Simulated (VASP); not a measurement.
```
CELL_PARAMETERS angstrom
      1.75529    -3.09894     0.00000
      1.75529     3.09894     0.00000
      0.00000     0.00000     5.67754
ATOMIC_POSITIONS crystal
  Tb 0.33333 0.66667 0.25000
  Tb 0.68434 0.35100 0.75000
```

The base run (VASP): PBE GGA, plane waves, VASP's PBE PAW potentials (set 64). Numerical set-up: 400 eV cut-off, 11×11×6 Γ-centred mesh, first-order Methfessel-Paxton smearing of 0.10 eV, potentials Tb_3.

The 4f electrons are frozen in the core of the lanthanide potential, so the 4f levels and their magnetism are missing.

One setting is varied; ΔE counts from the base run. The base run took about 50 core-seconds. Costs are core time on shared hosts, one run each; read them as rough ratios.

```csv
setting,cost over the base run,electronic steps,ΔE (meV/atom)
base run (ALGO = Normal),reference,11,0.0
ALGO = All,within a factor of 2,14,0.0
ALGO = Conjugate,within a factor of 2,14,0.0
ALGO = Fast,within a factor of 2,12,0.0
ALGO = VeryFast,within a factor of 2,19,0.0
ALGO = Damped,about 3 times,52,0.0
```

Left out are runs that failed, have no time on record or changed the cell.

The compound is Tb in the hcp structure. The cell was not relaxed at this level, it is distorted from the ideal structure.
